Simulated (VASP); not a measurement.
# NbTe (P1) in VASP: convergence with ENCUT

Aim: find how far ENCUT must go before the results for NbTe settle, at PBE. This setting moves, with any that are tied to it; all else stays.

Everything below comes from runs of VASP 6.6.1. Logs are shortened: lines on timing, memory, paths and dates and some standing lists are left out, and cuts for length are marked.

## 1. The cell of the first run

The typed cell holds 2 atoms: a = 3.426 Å, b = 3.426 Å, c = 3.426 Å, α = 90.00°, β = 90.00°, γ = 90.00°.

The cell was built by a generator and needn't be a form met in nature.

The cell isn't the ideal one: atoms moved at random, drawn with an rms of 0.02 Å.

## 2. With ENCUT 200 eV

INCAR reads:

```
SYSTEM = NbTe
  ALGO = Normal
  EDIFF = 1E-7
  ENCUT = 200
  GGA = PE
  ISIF = 2
  ISMEAR = 0
  LASPH = .TRUE.
  LCHARG = .FALSE.
  LREAL = .FALSE.
  LWAVE = .FALSE.
  NELM = 80
  PREC = Accurate
  SIGMA = 0.02
```

KPOINTS reads:

```
k-points
0
G
  6 6 6
  0 0 0
```

POSCAR reads:

```
NbTe
1.0
    3.4257000000      0.0000000000      0.0000000000
    0.0000000000      3.4257000000      0.0000000000
    0.0000000000      0.0000000000      3.4257000000
Nb Te
1 1
Direct
    0.5000030000      0.5022340000      0.5023830000
   -0.0033900000     -0.0037380000     -0.0038680000
```

Potentials or basis: VASP PAW PBE potentials, release 64 (Nb_pv, Te).

Command:

```console
$ cat potpaw_PBE.64/Nb_pv/POTCAR potpaw_PBE.64/Te/POTCAR > POTCAR
$ mpirun -np 1 vasp_std > vasp.out
```

OUTCAR:

```text
SYSTEM = NbTe
   EDIFF = 1E-7
   ENCUT = 200
   GGA = PE
   ISIF = 2
   ISMEAR = 0
   LASPH = .TRUE.
   LREAL = .FALSE.
   NELM = 80
   PREC = Accurate

 Found    112 irreducible k-points:

 Following reciprocal coordinates:
            Coordinates               Weight
  0.000000  0.000000  0.000000      1.000000
  0.166667  0.000000  0.000000      2.000000
  0.000000  0.166667  0.000000      2.000000
  0.000000  0.000000  0.166667      2.000000
  0.333333  0.000000  0.000000      2.000000
  0.000000  0.333333  0.000000      2.000000
   k-points           NKPTS =    112   k-points in BZ     NKDIM =    112   number of bands    NBANDS=     12
   number of dos      NEDOS =    301   number of ions     NIONS =      2
   total plane-waves  NPLWV =   4096
   dimension x,y,z NGX =    16 NGY =   16 NGZ =   16
   dimension x,y,z NGXF=    32 NGYF=   32 NGZF=   32
   ions per type =               1   1
   NGX,Y,Z   is equivalent  to a cutoff of   7.76,  7.76,  7.76 a.u.
   NGXF,Y,Z  is equivalent  to a cutoff of  15.53, 15.53, 15.53 a.u.
 SYSTEM =  NbTe
   PREC   = accura    normal or accurate (medium, high low for compatibility)
   ISTART =      0    job   : 0-new  1-cont  2-samecut
   ICHARG =      2    charge: 1-file 2-atom 10-const
   ISPIN  =      1    spin polarized calculation?
   LNONCOLLINEAR =      F non collinear calculations
   LSORBIT =      F    spin-orbit coupling
   LASPH  =      T    aspherical Exc in radial PAW
   ENCUT  =  200.0 eV  14.70 Ry    3.83 a.u.   3.95  3.95  3.95*2*pi/ulx,y,z
   NELM   =     80;   NELMIN=  2; NELMDL= -5     # of ELM steps
   EDIFF  = 0.1E-06   stopping-criterion for ELM
   LREAL  =      F    real-space projection
   EDIFFG = 0.1E-05   stopping-criterion for IOM
   NSW    =      0    number of steps for IOM
   IBRION =     -1    ionic relax: 0-MD 1-quasi-New 2-CG
   NFREE  =      0    steps in history (QN), initial steepest desc. (CG)
   ISIF   =      2    stress and relaxation
   ISYM   =      2    0-nonsym 1-usesym 2-fastsym
   POTIM  = 0.5000    time-step for ionic-motion
   TEBEG  =    0.0;   TEEND  =   0.0 temperature during run
   PSTRESS=    0.0 pullay stress
   NELECT =      17.0000    total number of electrons
   NUPDOWN=      -1.0000    fix difference up-down
   EMIN   =  10.00;   EMAX   =-10.00  energy-range for DOS
   EFERMI =   0.00;   METHOD = LEGACY
   ISMEAR =     0;   SIGMA  =   0.02  broadening in eV -4-tet -1-fermi 0-gaus
   EFERMI_NEDOS =   21; number of points for ismear=-14 and -15
   IALGO  =     38    algorithm
   IMIX   =      4    mixing-type and parameters
     AMIX     =   0.40;   BMIX     =  1.00
     AMIX_MAG =   1.60;   BMIX_MAG =  1.00
  volume/ion in A,a.u.               =      20.10       135.65
  Fermi-wavevector in a.u.,A,eV,Ry     =   1.228783  2.322063 20.543536  1.509907
  Thomas-Fermi vector in A             =   2.363695
   LORBIT       =      0    0 simple, 1 ext, 2 COOP (PROOUT), +10 PAW based schemes
   GGA     = PE    functional components
   LHFCALC =     F    Hartree Fock is set to
   AEXX    =    0.0000 exact exchange contribution
   IVDW    =     0    specifies the selected vdW correction
   LEPSILON=     F    determine dielectric tensor
   LRPA    =     F    only Hartree local field effects (RPA)
 non-spin polarized calculation
 Gauss-broadening in eV      SIGMA  =   0.02
  energy-cutoff  :      200.00
  volume of cell :       40.20
 maximum number of plane-waves:       280
   NGX =  7   NGY =  7   NGZ =  7

 number of electron      17.0000041 magnetization

 Free energy of the ion-electron system (eV)
  ---------------------------------------------------
  ext. energy  EPLUGINS =         0.00000000
  ---------------------------------------------------
  free energy    TOTEN  =       -13.28935649 eV

  energy without entropy =      -13.28653609  energy(sigma->0) =      -13.28794629

 E-fermi :   9.1881     XC(G=0): -11.7815

 val. band max:        9.1824780213   @ k =   0.3333   0.3333   0.0000
 cond. band min:       9.1907174693   @ k =   0.0000   0.3333   0.5000
 fundamental gap:      0.0082394480
 Fermi energy:         9.1881440143

 k-point     1 :       0.0000    0.0000    0.0000
  band No.  band energies     occupation
      1     -22.0832      2.00000
      2     -22.0830      2.00000
      3     -22.0826      2.00000
      4      -5.1469      2.00000
      5       6.5828      2.00000
      6       6.5863      2.00000
      7       8.0692      2.00000
      8       8.0755      2.00000
      9       8.0810      2.00000
     10      10.2901      0.00000
     11      10.2912      0.00000
     12      10.2925      0.00000

 k-point     2 :       0.1667    0.0000    0.0000
  band No.  band energies     occupation
      1     -22.1333      2.00000
      2     -22.0780      2.00000
      3     -22.0778      2.00000
      4      -4.8186      2.00000
      5       5.0421      2.00000
      6       6.7430      2.00000
      7       7.4806      2.00000
      8       7.4909      2.00000
      9       8.5705      2.00000
     10      10.3287      0.00000
     11      11.1466      0.00000
     12      11.1515      0.00000

 k-point     3 :       0.0000    0.1667    0.0000
  band No.  band energies     occupation
      1     -22.1337      2.00000
      2     -22.0780      2.00000
      3     -22.0775      2.00000
      4      -4.8186      2.00000
      5       5.0416      2.00000
      6       6.7459      2.00000
      7       7.4800      2.00000
      8       7.4877      2.00000
      9       8.5723      2.00000
     10      10.3289      0.00000
     11      11.1470      0.00000
     12      11.1498      0.00000

 k-point     4 :       0.0000    0.0000    0.1667
  band No.  band energies     occupation
      1     -22.1338      2.00000
      2     -22.0779      2.00000
      3     -22.0775      2.00000
      4      -4.8186      2.00000
      5       5.0416      2.00000
      6       6.7463      2.00000
      7       7.4800      2.00000
      8       7.4871      2.00000
      9       8.5726      2.00000
     10      10.3290      0.00000
     11      11.1470      0.00000
     12      11.1496      0.00000

 k-point     5 :       0.3333    0.0000    0.0000
  band No.  band energies     occupation
      1     -22.2330      2.00000
      2     -22.0677      2.00000
      3     -22.0675      2.00000
      4      -3.9884      2.00000
      5       2.6163      2.00000
      6       6.7295      2.00000
      7       6.7310      2.00000
      8       7.1280      2.00000
      9      10.1609      0.00000
     10      10.4117      0.00000
     11      12.7578      0.00000
     12      12.7678      0.00000

 k-point     6 :       0.0000    0.3333    0.0000
  band No.  band energies     occupation
      1     -22.2334      2.00000
      2     -22.0676      2.00000
      3     -22.0671      2.00000
      4      -3.9885      2.00000
      5       2.6164      2.00000
      6       6.7301      2.00000
      7       6.7311      2.00000
      8       7.1270      2.00000
      9      10.1619      0.00000
     10      10.4117      0.00000
     11      12.7597      0.00000
     12      12.7660      0.00000

 [... further k-points ...]
[... 5 lines left out ...]
  --------------------------------------------------------------------------------------
  -------------------------------------------------------------------------------------
  Total        0.1250595      0.1173874      0.1163052      0.0078139      0.0144757      0.0081816
  in kB        4.9840135      4.6782578      4.6351283      0.3114104      0.5769016      0.3260642
  external PRESSURE =       4.7657999 kB  Pullay stress =       0.0000000 kB

 VOLUME and BASIS-vectors are now :
 -----------------------------------------------------------------------------
  energy-cutoff  :      200.00
  volume of cell :       40.20
      direct lattice vectors                 reciprocal lattice vectors
     3.425700000  0.000000000  0.000000000     0.291911142  0.000000000  0.000000000
     0.000000000  3.425700000  0.000000000     0.000000000  0.291911142  0.000000000
     0.000000000  0.000000000  3.425700000     0.000000000  0.000000000  0.291911142

 POSITION                                       TOTAL-FORCE (eV/Angst)
 -----------------------------------------------------------------------------------
      1.71286      1.72050      1.72101        -0.043333     -0.076285     -0.079836
      3.41409      3.41289      3.41245         0.043333      0.076285      0.079836
 -----------------------------------------------------------------------------------
    total drift:                               -0.000000     -0.000163     -0.000172

  FREE ENERGIE OF THE ION-ELECTRON SYSTEM (eV)
  ---------------------------------------------------
  free  energy   TOTEN  =       -13.2893564884 eV

  energy  without entropy=      -13.2865360850  energy(sigma->0) =      -13.28794629
```

OSZICAR:

```text
N       E                     dE             d eps       ncg     rms          rms(c)
DAV:   1     0.514752177750E+02    0.51475E+02   -0.50511E+03  2832   0.634E+02
DAV:   2    -0.113016064085E+02   -0.62777E+02   -0.60047E+02  3064   0.219E+02
DAV:   3    -0.137240926706E+02   -0.24225E+01   -0.22582E+01  3628   0.383E+01
DAV:   4    -0.137864250513E+02   -0.62332E-01   -0.61781E-01  3160   0.561E+00
DAV:   5    -0.137883232116E+02   -0.18982E-02   -0.18945E-02  3676   0.802E-01    0.178E+01
DAV:   6    -0.133330720306E+02    0.45525E+00   -0.15098E+00  4028   0.118E+01    0.801E+00
DAV:   7    -0.132950663749E+02    0.38006E-01   -0.80826E-02  3112   0.215E+00    0.375E+00
DAV:   8    -0.132898225370E+02    0.52438E-02   -0.26205E-02  3508   0.126E+00    0.344E-01
DAV:   9    -0.132894436286E+02    0.37891E-03   -0.98171E-04  3036   0.266E-01    0.218E-01
DAV:  10    -0.132893558117E+02    0.87817E-04   -0.32480E-04  3304   0.174E-01    0.366E-02
DAV:  11    -0.132893586594E+02   -0.28477E-05   -0.68085E-06  3332   0.237E-02    0.154E-02
DAV:  12    -0.132893561875E+02    0.24720E-05   -0.19660E-07  2804   0.467E-03    0.648E-03
DAV:  13    -0.132893564910E+02   -0.30354E-06   -0.14034E-07  1800   0.317E-03    0.106E-03
DAV:  14    -0.132893564884E+02    0.25680E-08   -0.13177E-08  1572   0.123E-03
   1 F= -.13289356E+02 E0= -.13287946E+02  d E =-.282040E-02
```

stdout:

```text
POSCAR found type information on POSCAR NbTe
 POSCAR found :  2 types and       2 ions
 scaLAPACK will be used
 LDA part: xc-table for (Slater+PW92), standard interpolation
 POSCAR, INCAR and KPOINTS ok, starting setup
 FFT: planning ... GRIDC
 FFT: planning ... GRID_SOFT
 FFT: planning ... GRID
 WAVECAR not read
 entering main loop
```

It took 9.6 s on 1 thread of Intel Xeon Platinum 8488C (Sapphire Rapids), shared host; peak memory 0.12 GiB.

Results:

```
Free energy            : -13.2894 eV
Largest force          : 0.119 eV/Å
Band gap on the k mesh : none (metal or under the smearing width)
```

## 3. With ENCUT 250 eV

Changes to INCAR since step 2:

```diff
@@ -3,3 +3,3 @@
   EDIFF = 1E-7
-  ENCUT = 200
+  ENCUT = 250
   GGA = PE
```

KPOINTS is that of step 2.

POSCAR is that of step 2.

Potentials or basis: VASP PAW PBE potentials, release 64 (Nb_pv, Te).

Command:

```console
$ cat potpaw_PBE.64/Nb_pv/POTCAR potpaw_PBE.64/Te/POTCAR > POTCAR
$ mpirun -np 1 vasp_std > vasp.out
```

Run time: 18 s. Hardware: 1 thread of Intel Xeon Platinum 8488C (Sapphire Rapids), shared host; peak memory 0.13 GiB.

Results:

* Free energy: -13.2962 eV
* Pressure: 0.4 GPa
* Largest force: 0.119 eV/Å
* Band gap on the k mesh: none (metal or under the smearing width)

## 4. With ENCUT 300 eV

Changes to INCAR since step 3:

```diff
@@ -3,3 +3,3 @@
   EDIFF = 1E-7
-  ENCUT = 250
+  ENCUT = 300
   GGA = PE
```

KPOINTS is that of step 3.

POSCAR is that of step 3.

Command:

```console
$ cat potpaw_PBE.64/Nb_pv/POTCAR potpaw_PBE.64/Te/POTCAR > POTCAR
$ mpirun -np 1 vasp_std > vasp.out
```

Run time: 24 s. Hardware: 1 thread of Intel Xeon Platinum 8488C (Sapphire Rapids), shared host; peak memory 0.14 GiB.

What came out:

```yaml
Free_energy: -13.3134 eV
Pressure: 0.6 GPa
Largest_force: 0.119 eV/Å
Band_gap_on_the_k_mesh: none (metal or under the smearing width)
```

## 5. With ENCUT 350 eV

Changes to INCAR since step 4:

```diff
@@ -3,3 +3,3 @@
   EDIFF = 1E-7
-  ENCUT = 300
+  ENCUT = 350
   GGA = PE
```

KPOINTS is that of step 4.

POSCAR is that of step 4.

Command:

```console
$ cat potpaw_PBE.64/Nb_pv/POTCAR potpaw_PBE.64/Te/POTCAR > POTCAR
$ mpirun -np 1 vasp_std > vasp.out
```

Run time: 17 s. Hardware: 1 thread of Intel Xeon Platinum 8488C (Sapphire Rapids), shared host; peak memory 0.15 GiB.

Results:

* Free energy: -13.3186 eV
* Pressure: 0.9 GPa
* Largest force: 0.118 eV/Å
* Band gap on the k mesh: none (metal or under the smearing width)

## 6. With ENCUT 400 eV

Changes to INCAR since step 5:

```diff
@@ -3,3 +3,3 @@
   EDIFF = 1E-7
-  ENCUT = 350
+  ENCUT = 400
   GGA = PE
```

KPOINTS is that of step 5.

POSCAR is that of step 5.

Potentials or basis: VASP PAW PBE potentials, release 64 (Nb_pv, Te).

Command:

```console
$ cat potpaw_PBE.64/Nb_pv/POTCAR potpaw_PBE.64/Te/POTCAR > POTCAR
$ mpirun -np 1 vasp_std > vasp.out
```

Run time: 25 s. Hardware: 1 thread of Intel Xeon Platinum 8488C (Sapphire Rapids), shared host; peak memory 0.17 GiB.

Results:

| Item | Value |
| --- | --- |
| Free energy | -13.3195 eV |
| Pressure | 1.0 GPa |
| Largest force | 0.118 eV/Å |
| Band gap on the k mesh | none (metal or under the smearing width) |

## 7. With ENCUT 450 eV

Changes to INCAR since step 6:

```diff
@@ -3,3 +3,3 @@
   EDIFF = 1E-7
-  ENCUT = 400
+  ENCUT = 450
   GGA = PE
```

KPOINTS is that of step 6.

POSCAR is that of step 6.

Command:

```console
$ cat potpaw_PBE.64/Nb_pv/POTCAR potpaw_PBE.64/Te/POTCAR > POTCAR
$ mpirun -np 1 vasp_std > vasp.out
```

It took 26 s on 1 thread of Intel Xeon Platinum 8488C (Sapphire Rapids), shared host; peak memory 0.17 GiB.

Results:

```
Free energy            : -13.3199 eV
Pressure               : 1.0 GPa
Largest force          : 0.118 eV/Å
Band gap on the k mesh : none (metal or under the smearing width)
```

## 8. With ENCUT 500 eV

Changes to INCAR since step 7:

```diff
@@ -3,3 +3,3 @@
   EDIFF = 1E-7
-  ENCUT = 450
+  ENCUT = 500
   GGA = PE
```

KPOINTS is that of step 7.

POSCAR is that of step 7.

Command:

```console
$ cat potpaw_PBE.64/Nb_pv/POTCAR potpaw_PBE.64/Te/POTCAR > POTCAR
$ mpirun -np 1 vasp_std > vasp.out
```

Wall time 46 s (1 thread of Intel Xeon Platinum 8488C (Sapphire Rapids), shared host); peak memory 0.2 GiB.

What came out:

| Item | Value |
| --- | --- |
| Free energy | -13.3208 eV |
| Pressure | 1.0 GPa |
| Largest force | 0.118 eV/Å |
| Band gap on the k mesh | none (metal or under the smearing width) |

## 9. With ENCUT 600 eV

Changes to INCAR since step 8:

```diff
@@ -3,3 +3,3 @@
   EDIFF = 1E-7
-  ENCUT = 500
+  ENCUT = 600
   GGA = PE
```

KPOINTS is that of step 8.

POSCAR is that of step 8.

Potentials or basis: VASP PAW PBE potentials, release 64 (Nb_pv, Te).

Command:

```console
$ cat potpaw_PBE.64/Nb_pv/POTCAR potpaw_PBE.64/Te/POTCAR > POTCAR
$ mpirun -np 1 vasp_std > vasp.out
```

Wall time 49 s (1 thread of Intel Xeon Platinum 8488C (Sapphire Rapids), shared host); peak memory 0.21 GiB.

What came out:

```
Free energy            : -13.3216 eV
Pressure               : 1.0 GPa
Largest force          : 0.118 eV/Å
Band gap on the k mesh : none (metal or under the smearing width)
```

## 10. With ENCUT 800 eV

Changes to INCAR since step 9:

```diff
@@ -3,3 +3,3 @@
   EDIFF = 1E-7
-  ENCUT = 600
+  ENCUT = 800
   GGA = PE
```

KPOINTS is that of step 9.

POSCAR is that of step 9.

Command:

```console
$ cat potpaw_PBE.64/Nb_pv/POTCAR potpaw_PBE.64/Te/POTCAR > POTCAR
$ mpirun -np 1 vasp_std > vasp.out
```

Run time: 53 s. Hardware: 1 thread of Intel Xeon Platinum 8488C (Sapphire Rapids), shared host; peak memory 0.27 GiB.

Results (log left out):

```yaml
Free_energy: -13.3216 eV
Pressure: 1.1 GPa
Largest_force: 0.118 eV/Å
Band_gap_on_the_k_mesh: none (metal or under the smearing width)
```

## 11. Summary

| ENCUT | energy less the tightest run, at zero smearing (meV/atom) | pressure (GPa) | SCF cycles | CPU time (s) | peak memory (GiB) |
| --- | --- | --- | --- | --- | --- |
| 200 eV | 16.10 | - | 14 | 8.7 | 0.12 |
| 250 eV | 12.69 | 0.43 | 14 | 17 | 0.13 |
| 300 eV | 4.06 | 0.64 | 14 | 22 | 0.14 |
| 350 eV | 1.48 | 0.89 | 13 | 16 | 0.15 |
| 400 eV | 1.01 | 0.96 | 13 | 24 | 0.17 |
| 450 eV | 0.83 | 0.97 | 13 | 25 | 0.17 |
| 500 eV | 0.40 | 0.98 | 13 | 45 | 0.2 |
| 600 eV | -0.02 | 1.00 | 13 | 48 | 0.21 |
| 800 eV | 0.00 | 1.06 | 13 | 52 | 0.27 |

Against the tightest run, the energy stays within 1 meV/atom from 450 eV on; the pressure stays within 0.1 GPa from 400 eV on. The tightest run that finished is the yardstick and may itself not be fully converged.
